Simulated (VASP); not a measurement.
Calculation: r2SCAN meta-GGA, VASP's PBE PAW potentials (set 64) (plane waves; VASP 6.6.1).

VASP ran on this input.

**POSCAR**
```
MgSe
1
    0.0000000000     2.7300000000     2.7300000000
    2.7300000000     0.0000000000     2.7300000000
    2.7300000000     2.7300000000     0.0000000000
Mg Se
1 1
Direct
  0.0000000000   0.0000000000   0.0000000000
  0.5000000000   0.5000000000   0.5000000000
```

### INCAR
```
SYSTEM = MgSe
PREC = Accurate
ENCUT = 520
EDIFF = 1E-6
NELM = 100
ALGO = Normal
LREAL = .FALSE.
LASPH = .TRUE.
ISMEAR = 0
SIGMA = 0.05
METAGGA = R2SCAN
LMIXTAU = .TRUE.
LMAXMIX = 4
LWAVE = .FALSE.
LCHARG = .FALSE.
IBRION = 2
ISIF = 3
NSW = 60
EDIFFG = -0.01
```

**KPOINTS**
```
Automatic mesh
0
Gamma
8 8 8
0 0 0
```

POTCAR, in this order: Mg Se (PBE.64 set). Program: vasp_std.

The resulting files:

**OSZICAR**
```
       N       E                     dE             d eps       ncg     rms          rms(c)
DAV:   1     0.828842298076E+01    0.82884E+01   -0.35776E+03   480   0.812E+02
DAV:   2    -0.218623131112E+02   -0.30151E+02   -0.28368E+02   608   0.105E+02
DAV:   3    -0.227232575242E+02   -0.86094E+00   -0.86094E+00   560   0.243E+01
DAV:   4    -0.227263043218E+02   -0.30468E-02   -0.30468E-02   712   0.167E+00
DAV:   5    -0.227263086639E+02   -0.43422E-05   -0.43422E-05   600   0.460E-02    0.341E+00
DAV:   6    -0.213466090041E+02    0.13797E+01   -0.10078E+00   560   0.692E+00    0.253E+00
DAV:   7    -0.211598145025E+02    0.18679E+00   -0.43355E-01   464   0.368E+00    0.776E-01
DAV:   8    -0.213299965002E+02   -0.17018E+00   -0.24735E-01   512   0.413E+00    0.646E-01
DAV:   9    -0.213177867460E+02    0.12210E-01   -0.52800E-02   480   0.227E+00    0.157E-01
DAV:  10    -0.213172158582E+02    0.57089E-03   -0.19423E-04   696   0.156E-01    0.162E-01
DAV:  11    -0.213724027294E+02   -0.55187E-01   -0.18649E-02   488   0.130E+00    0.138E-01
DAV:  12    -0.213787621498E+02   -0.63594E-02   -0.48665E-03   568   0.870E-01    0.125E-01
DAV:  13    -0.213796590016E+02   -0.89685E-03   -0.91789E-04   464   0.256E-01    0.170E-01
DAV:  14    -0.213797009473E+02   -0.41946E-04   -0.49558E-04   472   0.194E-01    0.170E-01
DAV:  15    -0.213797553667E+02   -0.54419E-04   -0.25174E-05   536   0.603E-02    0.163E-01
DAV:  16    -0.213797576781E+02   -0.23114E-05   -0.66335E-07   600   0.126E-02    0.157E-01
DAV:  17    -0.213797975340E+02   -0.39856E-04   -0.13539E-05   464   0.536E-02    0.131E-01
DAV:  18    -0.213798026964E+02   -0.51623E-05   -0.19918E-06   480   0.204E-02    0.124E-01
DAV:  19    -0.213798317692E+02   -0.29073E-04   -0.10718E-05   504   0.447E-02    0.874E-02
DAV:  20    -0.213798477450E+02   -0.15976E-04   -0.20401E-05   472   0.520E-02    0.463E-02
DAV:  21    -0.213798593659E+02   -0.11621E-04   -0.74180E-06   520   0.306E-02    0.231E-02
DAV:  22    -0.213798625161E+02   -0.31501E-05   -0.18456E-06   480   0.160E-02    0.148E-02
DAV:  23    -0.213798660169E+02   -0.35009E-05   -0.34261E-06   464   0.188E-02    0.554E-03
DAV:  24    -0.213798662162E+02   -0.19924E-06   -0.34231E-07   256   0.810E-03
   1 F= -.21379866E+02 E0= -.21379866E+02  d E =-.213799E+02
       N       E                     dE             d eps       ncg     rms          rms(c)
DAV:   1    -0.213800503792E+02   -0.18436E-03   -0.38062E-03   544   0.386E-01    0.784E-02
DAV:   2    -0.213799212737E+02    0.12911E-03   -0.34203E-04   512   0.112E-01    0.291E-02
DAV:   3    -0.213799017088E+02    0.19565E-04   -0.10455E-04   496   0.668E-02    0.180E-02
DAV:   4    -0.213799050062E+02   -0.32974E-05   -0.10558E-06   536   0.101E-02    0.151E-02
DAV:   5    -0.213798938641E+02    0.11142E-04   -0.22674E-06   480   0.241E-02    0.333E-03
DAV:   6    -0.213799053690E+02   -0.11505E-04   -0.31473E-06   464   0.295E-02    0.105E-03
DAV:   7    -0.213799045601E+02    0.80893E-06   -0.67708E-08   232   0.326E-03
   2 F= -.21379905E+02 E0= -.21379905E+02  d E =-.383439E-04
```

**OUTCAR**
```
------------------------ aborting loop because EDIFF is reached ----------------------------------------
  FORCE on cell =-STRESS in cart. coord.  units (eV):
  Direction    XX          YY          ZZ          XY          YZ          ZX
  --------------------------------------------------------------------------------------
  Total       -0.0066144     -0.0066144     -0.0066144      0.0000000      0.0000000      0.0000000
  in kB       -0.2596961     -0.2596961     -0.2596961      0.0000000      0.0000000      0.0000000
  external PRESSURE =      -0.2596961 kB  Pullay stress =       0.0000000 kB
  volume of cell :       40.81
      direct lattice vectors                 reciprocal lattice vectors
     0.000000000  2.732555049  2.732555049    -0.182978930  0.182978930  0.182978930
     2.732555049  0.000000000  2.732555049     0.182978930 -0.182978930  0.182978930
     2.732555049  2.732555049  0.000000000     0.182978930  0.182978930 -0.182978930
 POSITION                                       TOTAL-FORCE (eV/Angst)
 -----------------------------------------------------------------------------------
      2.73256      0.00000      2.73256        -0.000000      0.000000      0.000000
      2.73256      2.73256      2.73256         0.000000     -0.000000     -0.000000
 -----------------------------------------------------------------------------------
    total drift:                               -0.000000     -0.000000      0.000000
  FREE ENERGIE OF THE ION-ELECTRON SYSTEM (eV)
  ---------------------------------------------------
  free  energy   TOTEN  =       -21.3799045601 eV

  energy  without entropy=      -21.3799045601  energy(sigma->0) =      -21.37990456

 reached required accuracy - stopping structural energy minimisation
```
(Selected blocks of OUTCAR.)

### CONTCAR
```
MgSe
   1.00000000000000
     0.0000000000000000    2.7325550488193149    2.7325550488193149
     2.7325550488193149    0.0000000000000000    2.7325550488193149
     2.7325550488193149    2.7325550488193149    0.0000000000000000
  Mg              Se
     1     1
Direct
     0.0000000000000000    1.0000000000000000    0.0000000000000000
     0.5000000000000000    0.5000000000000000    0.5000000000000000
```

OUTCAR:
```
 val. band max:        2.9041943094   @ k =   0.0000   0.0000   0.0000

 cond. band min:       5.3514975504   @ k =   0.5000   0.5000   0.0000


 Fermi energy:         3.1404234737

 k-point     1 :       0.0000    0.0000    0.0000
  band No.  band energies     occupation
      1     -10.4394      2.00000
      2       2.9042      2.00000
      3       2.9042      2.00000
      4       2.9042      2.00000
      5       6.3434      0.00000
      6      10.9322      0.00000
      7      10.9322      0.00000
      8      10.9322      0.00000

 k-point     2 :       0.1250    0.0000    0.0000
  band No.  band energies     occupation
      1     -10.3035      2.00000
      2       1.7622      2.00000
      3       2.8011      2.00000
      4       2.8011      2.00000
      5       7.2374      0.00000
      6      10.6546      0.00000
      7      11.1667      0.00000
      8      11.1667      0.00000

 k-point     3 :       0.2500    0.0000    0.0000
  band No.  band energies     occupation
      1      -9.9401      2.00000
      2      -0.0477      2.00000
      3       2.5765      2.00000
      4       2.5765      2.00000
      5       7.7593      0.00000
      6      10.5994      0.00000
      7      10.5994      0.00000
      8      11.4342      0.00000

 k-point     4 :       0.3750    0.0000    0.0000
  band No.  band energies     occupation
      1      -9.5075      2.00000
      2      -1.4733      2.00000
      3       2.3787      2.00000
      4       2.3787      2.00000
      5       7.5403      0.00000
      6       9.8674      0.00000
      7       9.8674      0.00000
      8      12.5521      0.00000

 k-point     5 :       0.5000    0.0000    0.0000
  band No.  band energies     occupation
      1      -9.2989      2.00000
      2      -2.0275      2.00000
      3       2.3032      2.00000
      4       2.3032      2.00000
      5       7.4174      0.00000
      6       9.6062      0.00000
      7       9.6062      0.00000
...
```

The compound is MgSe in the rock salt structure. This run relaxes it. Symmetry was kept, so distortions that lower it aren't found.
